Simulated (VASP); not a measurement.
Set up this calculation in VASP 6.6.1, as the native input.

| Quantity | Value |
| --- | --- |
| Task | single point |
| Functional | PBE |
| Dispersion | D3(BJ) |
| Potentials or basis | VASP PAW PBE potentials, release 64 (In_d, Bi_d, F) |
| Cutoff | 520 eV |
| k mesh | 9 × 9 × 1 |
| Occupations | gaussian, width 0.1 eV |
| Spin | no spin polarisation |
| Dipole correction | yes |
| Further INCAR settings | ALGO = Fast; EDIFF = 1e-07; NBANDS = 29 |

The structure of InBiF2 lies in POSCAR:

```
InBiF2
1.0
    5.2590000000      0.0000000000      0.0000000000
   -2.6295000000      4.5544275985      0.0000000000
    0.0000000000      0.0000000000     33.8133333376
In Bi F
1 1 2
Direct
    0.3333333333      0.6666666667      0.4809195722
    0.6666666667      0.3333333333      0.4654325079
    0.3333333333      0.6666666667      0.5439311672
    0.6666666667      0.3333333333      0.4007923659
```

The cell was built by a generator and needn't be a form met in nature.

One way to write it, as run:

INCAR

```
SYSTEM = InBiF2
ALGO = Fast ; DIPOL = 0.5 0.5 0.473
EDIFF = 1E-7 ; ENCUT = 520
GGA = PE ; IDIPOL = 3
ISIF = 2 ; ISMEAR = 0
IVDW = 12 ; LASPH = .True.
LCHARG = .False. ; LDIPOL = .True.
LREAL = .False. ; LWAVE = .False.
NBANDS = 29 ; NELM = 100
PREC = Accurate ; SIGMA = 0.1
```

KPOINTS

```
k-points
0
Gamma
  9 9 1
  0 0 0
```

Potentials or basis: VASP PAW PBE potentials, release 64 (In_d, Bi_d, F).

Launch:

```console
$ cat potpaw_PBE.64/In_d/POTCAR potpaw_PBE.64/Bi_d/POTCAR potpaw_PBE.64/F/POTCAR > POTCAR
$ mpirun -np 1 vasp_std > vasp.out
```

Results of the run:

* Largest force: 1.852 eV/Å
* Band gap on the k mesh: none (metal or under the smearing width)
* Dispersion energy per atom: -0.074 eV

Caveat: spin-orbit coupling is left out, which moves the levels of the heavy elements.

Wall time 17 min on 1 thread of Intel(R) Xeon(R) Platinum 8488C (Sapphire Rapids), on a shared host, peak memory 1 GiB.
